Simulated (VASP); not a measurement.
Here is the system:

```yaml
crystal:
  lattice:
    - [1.87341, -3.24483, 0.00000]
    - [1.87341, 3.24483, 0.00000]
    - [0.00000, 0.00000, 5.58278]
  atoms:
    - { symbol: Mn, position: [0.00000, 0.00000, 0.50000], spin: 3.2 }
    - { symbol: Mn, position: [0.00000, 0.00000, 0.00000], spin: 3.2 }
    - { symbol: As, position: [0.33333, 0.66667, 0.25000], spin: -0.1 }
    - { symbol: As, position: [0.66667, 0.33333, 0.75000], spin: -0.1 }
```

Computed with RPBE GGA, VASP's PBE PAW potentials (set 64) (plane waves; VASP 6.6.1). Numerical set-up: 520 eV cut-off, Gaussian smearing of 0.050 eV, potentials Mn_pv As.

Q: Predict the cell moment, band gap (along the path) with the smallest direct gap where there is one.

A: 
The band gap (along the path) is none (metal, semimetal or under 0.01 eV). The cell moment is 6.39 μB.

Total energies compare only between runs with the same potentials, cut-off and functional.

The compound is MnAs in the NiAs type structure. It was relaxed first.
